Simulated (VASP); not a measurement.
# Te3As2 (P1) in VASP: single point with r2SCAN

Aim: the single point of Te3As2 with r2SCAN.

Program: VASP 6.6.1. These are calculated values, not measurements. Logs are shortened: lines on timing, memory, paths and dates and some standing lists are left out, and cuts for length are marked.

**1. The cell of the first run**

The typed cell holds 10 atoms: a = 4.056 Å, b = 7.668 Å, c = 10.058 Å, α = 84.57°, β = 90.25°, γ = 104.83°.

**2. Single point, r2SCAN**

POSCAR reads:

```
Te3As2
1.0
    0.0181870000      4.0557400000      0.0106800000
    7.4039490000     -1.9953910000     -0.0285220000
    0.9417810000     -0.0222080000    -10.0134340000
As Te
4 6
Direct
    0.2030400000      0.3955160000      0.8515170000
    0.7786760000      0.6003660000      0.1327140000
    0.6205080000      0.2301160000      0.5581670000
    0.3883670000      0.7672760000      0.4393680000
    0.0398560000      0.0464550000      0.7047300000
    0.9986350000      0.9493850000      0.2799640000
    0.7533660000      0.5740340000      0.6641640000
    0.2061950000      0.4468790000      0.3347900000
    0.3838840000      0.7476980000      0.9531000000
    0.6345860000      0.2658340000      0.0334950000
```

INCAR.step1 reads:

```
SYSTEM = Te3As2
PREC = Accurate
ENCUT = 520
ISMEAR = 0
SIGMA = 0.0795
LREAL = .FALSE.
LASPH = .TRUE.
NELM = 60
NBANDS = 39
GGA = PE
ALGO = Normal
EDIFF = 1E-4
LWAVE = .TRUE.
LCHARG = .FALSE.
```

INCAR.step2 reads:

```
SYSTEM = Te3As2
PREC = Accurate
ENCUT = 520
EDIFF = 1E-6
ISMEAR = 0
SIGMA = 0.0795
LREAL = .FALSE.
LASPH = .TRUE.
NELM = 60
ALGO = Normal
ISIF = 2
LWAVE = .FALSE.
LCHARG = .TRUE.
METAGGA = R2SCAN
LMIXTAU = .TRUE.
LELF = .TRUE.
LVHAR = .TRUE.
NBANDS = 39
ISTART = 1
```

KPOINTS reads:

```
Automatic mesh
0
Gamma
  5 3 2
  0 0 0.5
```

Potentials or basis: VASP PAW PBE potentials, release 64 (As, Te).

Started as:

```console
$ cat potpaw_PBE.64/As/POTCAR potpaw_PBE.64/Te/POTCAR > POTCAR
$ cp INCAR.step1 INCAR
$ mpirun -np 1 vasp_std > vasp.out
$ cp INCAR.step2 INCAR
$ mpirun -np 1 vasp_std > vasp.out
```

OUTCAR:

```text
SYSTEM = Te3As2
   PREC = Accurate
   ENCUT = 520
   EDIFF = 1E-6
   ISMEAR = 0
   LREAL = .FALSE.
   LASPH = .TRUE.
   NELM = 60
   ISIF = 2
   METAGGA = R2SCAN
   ISTART = 1

 ion  position               nearest neighbor table
   1  0.203  0.396  0.852-  10 2.81  10 2.86   9 2.89   7 2.90   7 3.08   5 3.10
   2  0.779  0.600  0.133-   9 2.76  10 2.76   9 2.97   8 3.01   8 3.02   6 3.11
   3  0.621  0.230  0.558-   5 2.76   5 2.80   7 2.86   8 3.28
   4  0.388  0.767  0.439-   8 2.69   6 2.78   6 2.91   7 3.16
   5  0.040  0.046  0.705-   3 2.76   3 2.80   1 3.10   7 3.57
   6  0.999  0.949  0.280-   4 2.78   4 2.91   2 3.11
   7  0.753  0.574  0.664-   3 2.86   1 2.90   1 3.08   4 3.16   5 3.57
   8  0.206  0.447  0.335-   4 2.69   2 3.01   2 3.02   3 3.28
   9  0.384  0.748  0.953-   2 2.76   1 2.89   2 2.97
  10  0.635  0.266  0.033-   2 2.76   1 2.81   1 2.86

  LATTYP: Found a triclinic cell.
 ALAT       =     7.6681718514
 B/A-ratio  =     0.5289128775
 C/A-ratio  =     1.3116097657
 COS(alpha) =     0.0044098409
 COS(beta)  =     0.0946895387
 COS(gamma) =     0.2558938907

  Lattice vectors:

 A1 = (   7.4039490000,  -1.9953910000,  -0.0285220000)
 A2 = (  -0.0181870000,  -4.0557400000,  -0.0106800000)
 A3 = (   0.9417810000,  -0.0222080000, -10.0134340000)

Analysis of symmetry for initial positions (statically):
=====================================================================
 Subroutine PRICEL returns:
 Original cell was already a primitive cell.

 Routine SETGRP: Setting up the symmetry group for a
 triclinic supercell.

 Subroutine GETGRP returns: Found  1 space group operations
 (whereof  1 operations were pure point group operations)
 out of a pool of  2 trial point group operations.

The static configuration has the point symmetry C_1 .

Analysis of symmetry for dynamics (positions and initial velocities):
=====================================================================
 Subroutine PRICEL returns:
 Original cell was already a primitive cell.

 Routine SETGRP: Setting up the symmetry group for a
 triclinic supercell.

 Subroutine GETGRP returns: Found  1 space group operations
 (whereof  1 operations were pure point group operations)
 out of a pool of  2 trial point group operations.

The dynamic configuration has the point symmetry C_1 .

 Subroutine INISYM returns: Found  1 space group operations
 (whereof  1 operations are pure point group operations),
 and found     1 'primitive' translations

----------------------------------------------------------------------------------------

                                     Primitive cell

  volume of cell :     300.9611

  direct lattice vectors                    reciprocal lattice vectors
     0.018187000  4.055740000  0.010680000     0.066387598  0.246251426  0.005697728
     7.403949000 -1.995391000 -0.028522000     0.134939869 -0.000638530  0.012692747
     0.941781000 -0.022208000-10.013434000    -0.000313552  0.000264462 -0.099895917

  length of vectors
     4.055794839  7.668171851 10.057649085     0.255106922  0.135537012  0.099896759

  position of ions in fractional coordinates (direct lattice)
     0.203040000  0.395516000  0.851517000
     0.778676000  0.600366000  0.132714000
     0.620508000  0.230116000  0.558167000
     0.388367000  0.767276000  0.439368000
     0.039856000  0.046455000  0.704730000
     0.998635000  0.949385000  0.279964000
     0.753366000  0.574034000  0.664164000
     0.206195000  0.446879000  0.334790000
     0.383884000  0.747698000  0.953100000
     0.634586000  0.265834000  0.033495000

  ion indices of the primitive-cell ions
   primitive index   ion index
                 1           1
                 2           2
                 3           3
                 4           4
                 5           5
                 6           6
                 7           7
                 8           8
                 9           9
                10          10

----------------------------------------------------------------------------------------

 KPOINTS: Automatic mesh

Automatic generation of k-mesh.
 Grid dimensions read from file:
 generate k-points for:    5    3    2

 Generating k-lattice:

  Cartesian coordinates                     Fractional coordinates (reciprocal lattice)
     0.013277520  0.049250285  0.001139546     0.200000000  0.000000000  0.000000000
     0.044979956 -0.000212843  0.004230916    -0.000000000  0.333333333  0.000000000
    -0.000156776  0.000132231 -0.049947958    -0.000000000  0.000000000  0.500000000

  Length of vectors
     0.051021384  0.045179004  0.049948380

  Shift w.r.t. Gamma in fractional coordinates (k-lattice)
     0.000000000  0.000000000  0.500000000

 Subroutine IBZKPT returns following result:
 ===========================================

 Found     15 irreducible k-points:

 Following reciprocal coordinates:
            Coordinates               Weight
 -0.000000 -0.000000  0.250000      2.000000
  0.200000  0.000000  0.250000      2.000000
  0.400000 -0.000000  0.250000      2.000000
 -0.400000 -0.000000  0.250000      2.000000
 -0.200000 -0.000000  0.250000      2.000000
 -0.000000  0.333333  0.250000      2.000000
  0.200000  0.333333  0.250000      2.000000
  0.400000  0.333333  0.250000      2.000000
 -0.400000  0.333333  0.250000      2.000000
 -0.200000  0.333333  0.250000      2.000000
  0.000000 -0.333333  0.250000      2.000000
  0.200000 -0.333333  0.250000      2.000000
  0.400000 -0.333333  0.250000      2.000000
 -0.400000 -0.333333  0.250000      2.000000
 -0.200000 -0.333333  0.250000      2.000000
   k-points           NKPTS =     15   k-points in BZ     NKDIM =     15   number of bands    NBANDS=     39
   number of dos      NEDOS =    301   number of ions     NIONS =     10
   total plane-waves  NPLWV = 144000
   dimension x,y,z NGX =    30 NGY =   60 NGZ =   80
   dimension x,y,z NGXF=    60 NGYF=  120 NGZF=  160
   ions per type =               4   6
   NGX,Y,Z   is equivalent  to a cutoff of  12.30, 13.01, 13.22 a.u.
   NGXF,Y,Z  is equivalent  to a cutoff of  24.59, 26.02, 26.45 a.u.
 SYSTEM =  Te3As2
   PREC   = accura    normal or accurate (medium, high low for compatibility)
   ISTART =      1    job   : 0-new  1-cont  2-samecut
   ICHARG =      0    charge: 1-file 2-atom 10-const
   ISPIN  =      1    spin polarized calculation?
   LNONCOLLINEAR =      F non collinear calculations
   LSORBIT =      F    spin-orbit coupling
   LASPH  =      T    aspherical Exc in radial PAW
   ENCUT  =  520.0 eV  38.22 Ry    6.18 a.u.   7.54 14.26 18.70*2*pi/ulx,y,z
   NELM   =     60;   NELMIN=  2; NELMDL=  0     # of ELM steps
   EDIFF  = 0.1E-05   stopping-criterion for ELM
   LREAL  =      F    real-space projection
   EDIFFG = 0.1E-04   stopping-criterion for IOM
   NSW    =      0    number of steps for IOM
   IBRION =     -1    ionic relax: 0-MD 1-quasi-New 2-CG
   NFREE  =      0    steps in history (QN), initial steepest desc. (CG)
   ISIF   =      2    stress and relaxation
   ISYM   =      2    0-nonsym 1-usesym 2-fastsym
   POTIM  = 0.5000    time-step for ionic-motion
   TEBEG  =    0.0;   TEEND  =   0.0 temperature during run
   PSTRESS=    0.0 pullay stress
   NELECT =      56.0000    total number of electrons
   NUPDOWN=      -1.0000    fix difference up-down
   EMIN   =  10.00;   EMAX   =-10.00  energy-range for DOS
   EFERMI =   0.00;   METHOD = LEGACY
   ISMEAR =     0;   SIGMA  =   0.08  broadening in eV -4-tet -1-fermi 0-gaus
   EFERMI_NEDOS =   21; number of points for ismear=-14 and -15
   IALGO  =     38    algorithm
   IMIX   =      4    mixing-type and parameters
     AMIX     =   0.40;   BMIX     =  1.00
     AMIX_MAG =   1.60;   BMIX_MAG =  1.00
  volume/ion in A,a.u.               =      30.10       203.10
  Fermi-wavevector in a.u.,A,eV,Ry     =   0.934618  1.766172 11.884832  0.873510
  Thomas-Fermi vector in A             =   2.061441
   LORBIT       =      0    0 simple, 1 ext, 2 COOP (PROOUT), +10 PAW based schemes
   METAGGA = R2SCAN    functional components
   LHFCALC =     F    Hartree Fock is set to
   AEXX    =    0.0000 exact exchange contribution
   IVDW    =     0    specifies the selected vdW correction
   LEPSILON=     F    determine dielectric tensor
   LRPA    =     F    only Hartree local field effects (RPA)
 non-spin polarized calculation
 Gauss-broadening in eV      SIGMA  =   0.08
  energy-cutoff  :      520.00
  volume of cell :      300.96
 maximum number of plane-waves:      8133
 NGX is ok and might be reduce to    30
   NGX = 15   NGY = 29   NGZ = 37

 number of electron      55.9999999 magnetization

 Free energy of the ion-electron system (eV)
  ---------------------------------------------------
  ext. energy  EPLUGINS =         0.00000000
  ---------------------------------------------------
  free energy    TOTEN  =      -210.85679096 eV

  energy without entropy =     -210.85679020  energy(sigma->0) =     -210.85679058

 E-fermi :   5.1480     XC(G=0):  -9.6153

 val. band max:        4.9100308287   @ k =  -0.0000  -0.0000   0.2500
 cond. band min:       5.3860452006   @ k =  -0.0000   0.3333   0.2500
 fundamental gap:      0.4760143719
 Fermi energy:         5.1480370805

 k-point     1 :      -0.0000   -0.0000    0.2500
  band No.  band energies     occupation
      1      -9.1662      2.00000
      2      -8.5700      2.00000
      3      -7.8354      2.00000
      4      -7.1073      2.00000
      5      -6.5614      2.00000
      6      -6.3967      2.00000
[... 31 lines left out ...]
     38       7.6606      0.00000
     39       7.8956      0.00000

 k-point     2 :       0.2000    0.0000    0.2500
  band No.  band energies     occupation
      1      -8.8418      2.00000
      2      -8.2873      2.00000
      3      -7.5499      2.00000
      4      -6.8578      2.00000
      5      -6.4689      2.00000
      6      -6.1554      2.00000
[... 538 lines left out ...]
 k-point    15 :      -0.2000   -0.3333    0.2500
  band No.  band energies     occupation
      1      -8.7106      2.00000
      2      -8.1482      2.00000
      3      -7.8459      2.00000
      4      -6.8437      2.00000
      5      -6.6971      2.00000
      6      -6.3481      2.00000
[... 31 lines left out ...]
     38       8.5176      0.00000
     39       8.6742      0.00000

------------------------ aborting loop because EDIFF is reached ----------------------------------------

  FORCE on cell =-STRESS in cart. coord.  units (eV):
  Direction    XX          YY          ZZ          XY          YZ          ZX
  --------------------------------------------------------------------------------------
  -------------------------------------------------------------------------------------
  Total       -7.2630457     -1.5668724     -2.1861646     -0.9742892     -1.4150612      0.4930902
  in kB      -38.6650906     -8.3413031    -11.6381277     -5.1866641     -7.5331304      2.6249838
  external PRESSURE =     -19.5481738 kB  Pullay stress =       0.0000000 kB

 VOLUME and BASIS-vectors are now :
 -----------------------------------------------------------------------------
  energy-cutoff  :      520.00
  volume of cell :      300.96
      direct lattice vectors                 reciprocal lattice vectors
     0.018187000  4.055740000  0.010680000     0.066387598  0.246251426  0.005697728
     7.403949000 -1.995391000 -0.028522000     0.134939869 -0.000638530  0.012692747
     0.941781000 -0.022208000-10.013434000    -0.000313552  0.000264462 -0.099895917

 POSITION                                       TOTAL-FORCE (eV/Angst)
 -----------------------------------------------------------------------------------
      3.73402      0.01536     -8.53572         0.540233     -0.063451     -0.238453
      4.58423      1.95720     -1.33773         0.034542      0.276909     -0.069548
      2.24072      2.04505     -5.58910         0.451504     -0.107458     -0.252492
      6.10172      0.03434     -4.41732         0.029160      0.082018      0.654674
      1.00838      0.05330     -7.05767         0.917309     -0.069432      0.130160
      7.31103      2.14959     -2.81981        -0.766751     -0.394467     -0.408730
      4.88932      1.89528     -6.65889        -1.072679      0.470455      0.329082
      3.62772     -0.06286     -3.36294         0.425803      0.293366     -0.155407
      6.44051      0.04382     -9.56103        -0.667112     -0.394134     -0.109673
      2.01131      2.04253     -0.33620         0.107990     -0.093807      0.120386
 -----------------------------------------------------------------------------------
    total drift:                               -0.000046      0.000267      0.000134

  FREE ENERGIE OF THE ION-ELECTRON SYSTEM (eV)
  ---------------------------------------------------
  free  energy   TOTEN  =      -210.8567909638 eV

  energy  without entropy=     -210.8567901977  energy(sigma->0) =     -210.85679058
```

Wall time 12 min (1 thread of Intel Xeon Platinum 8488C (Sapphire Rapids), shared host); peak memory 0.46 GiB.

What came out:

| Quantity | Value |
| --- | --- |
| Free energy | -210.8568 eV |
| Pressure | -2.0 GPa |
| Largest force | 1.217 eV/Å |
| Band gap on the k mesh | 0.48 eV, indirect (least direct gap 0.57 eV) |

Forces in eV/Å, atoms in the order of the input:
```
As   0.540 -0.063 -0.238
As   0.035  0.277 -0.070
As   0.452 -0.107 -0.252
As   0.029  0.082  0.655
Te   0.917 -0.069  0.130
Te  -0.767 -0.394 -0.409
Te  -1.073  0.470  0.329
Te   0.426  0.293 -0.155
Te  -0.667 -0.394 -0.110
Te   0.108 -0.094  0.120
```

Stress tensor (GPa, compression positive):
```
-3.87 -0.52  0.26
-0.52 -0.83 -0.75
 0.26 -0.75 -1.16
```

Caveat: the PAW data sets were made with another functional, which shifts forces and pressure a little; spin-orbit coupling is left out, which moves the levels of the heavy elements. A k mesh can miss the band edges.
